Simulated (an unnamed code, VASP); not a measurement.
Two plane-wave programs on RbGeN

File INCAR:

```
SYSTEM = RbGeN
PREC = Accurate
ENCUT = 600
EDIFF = 1E-6
ISMEAR = 0
SIGMA = 0.1
LREAL = .False.
LASPH = .True.
NELM = 100
ALGO = Normal
ISIF = 3
LWAVE = .False.
LCHARG = .False.
GGA = PE
IBRION = 2
NSW = 90
EDIFFG = -0.04
```

Contents of KPOINTS:

```
Automatic mesh
0
Gamma
  4 4 4
  0 0 0
```

The input POSCAR:

```
RbGeN
1.0
    3.3111261200     -2.8212770600      0.0000000000
    3.3111261200      2.8212770600      0.0000000000
   -1.1384445100      0.0000000000      4.1833495000
Rb Ge N
1 1 1
Direct
    0.0000000000      0.0000000000      0.0000000000
    0.5000000000      0.5000000000      0.0000000000
    0.5000000000      0.5000000000      0.5000000000
```

Input for the unnamed code:

```yaml
crystal:
  lattice:
    - [3.31112612, -2.82127706, 0.0]
    - [3.31112612, 2.82127706, 0.0]
    - [-1.13844451, 0.0, 4.1833495]
  atoms:
    - { symbol: Rb, position: [0.0, 0.0, 0.0] }
    - { symbol: Ge, position: [0.5, 0.5, 0.0] }
    - { symbol: "N", position: [0.5, 0.5, 0.5] }
basis:
  ecutwfc: 420
kpoints:
  mp_grid: { grid: [4, 4, 4] }
hamiltonian:
  xc: pbe
scf:
  occupations: { method: gaussian, width: 0.1 }
  lower_state_search: "off"
output:
  forces: true
  stress: true
  eigenvalues: true
relax:
  adjacent_minimum: "off"
  f_tol: 0.04
  max_steps: 70
  cell: { stress_tol: 0.4 }
```

Alike in both runs: task relaxation of cell and atoms; functional PBE; k mesh 4 × 4 × 4; occupations gaussian, width 0.1 eV; no spin polarisation.

|  | VASP | unnamed code |
| --- | --- | --- |
| version | VASP 6.6.1 | unnamed code |
| potentials or method | VASP PAW PBE potentials, release 64 (Rb_sv, Ge_d, N) | scalar-relativistic, plane waves, PAW |
| plane-wave cutoff (eV) | 600 | 420 |
| valence electrons in the cell | 28 | 28 |

VASP gave:

```
gap on the k mesh at the Fermi level, each at its own relaxed structure (eV) : none
relaxed volume (Å³/atom)                                                     : 28.66
relaxed cell length with the largest relative difference (Å)                 : 5.103
energy change over the relaxation (meV/atom)                                 : -514
```

Estimate the unnamed code's values.

gap on the k mesh at the Fermi level, each at its own relaxed structure (eV): none; relaxed volume (Å³/atom): 28.91; relaxed cell length with the largest relative difference (Å): 5.116; energy change over the relaxation (meV/atom): -519.

A gap of «none» marks a metal or a gap that the smearing closes.

Caveats: the k mesh is coarse (spacing up to 0.38 Å⁻¹), so the values aren't converged.

Cost of the runs:

|  | unnamed code | VASP |
| --- | --- | --- |
| wall time | 27 s | not given |
| run on | 1 thread | 1 core |
| processor | Arm Neoverse V2 | Intel Xeon Platinum 8488C (Sapphire Rapids) |
| launch command | `dft run input.yaml --threads 1 --pin off --max-ram 2560MiB --backend cpu --events-out ev --progress --plain --runs-dir out` | `mpirun -np 1 vasp_std > vasp.out` |

Each time is that of a single run on a shared host, so it is rough. The unnamed code's time covers its whole relaxation, of 12 steps. The unnamed code was a development build. These times show the scale of the cost.
